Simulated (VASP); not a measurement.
Here is the system:

```yaml
crystal:
  lattice:
    - [1.62347, -2.81194, 0.00000]
    - [1.62347, 2.81194, 0.00000]
    - [0.00000, 0.00000, 5.20979]
  atoms:
    - { symbol: Zn, position: [0.66667, 0.33333, 0.50030] }
    - { symbol: Zn, position: [0.33333, 0.66667, 0.00030] }
    - { symbol: O, position: [0.66667, 0.33333, 0.88170] }
    - { symbol: O, position: [0.33333, 0.66667, 0.38170] }
```

Computed with r2SCAN meta-GGA, VASP's PBE PAW potentials (set 64) (plane waves; VASP). Run with 600 eV cut-off, 12×12×6 Γ-centred mesh, Gaussian smearing of 0.050 eV, potentials Zn O.

Each row applies one change to this cell, which was relaxed at other settings and keeps the small stress of the first row; at a fixed cut-off the stress holds a Pulay part, so it need not integrate to ΔE exactly. The first row keeps the ions as given, while the strained rows relax them with c held fixed, so differences from the first row also include any relaxation left over in the starting positions. Stress is in GPa, positive when the cell is compressed; gaps are those on the k-mesh, and 0.00 means metallic.

| change | ΔE (meV/atom) | σxx | σyy | σzz | largest shear component, with its sign (GPa) | gap (eV) |
|---|---|---|---|---|---|---|
| none | 0.0 | -0.32 | -0.32 | -0.30 | 0.00 | 1.23 |
| biaxial strain of +0.5 % in the xy plane with the ions relaxed | 0.7 | -2.11 | -2.11 | -1.05 | 0.00 | 1.22 |
| biaxial strain of -0.5 % in the xy plane with the ions relaxed | 0.4 | 1.20 | 1.20 | 1.25 | 0.00 | 1.24 |
| biaxial strain of +3.0 % in the xy plane with the ions relaxed | 22.0 | -9.38 | -9.38 | -5.65 | 0.00 | 1.17 |

Failed runs are left out, and for metals the shear rows, which the mesh's noise covers.

The compound is ZnO in the wurtzite structure.
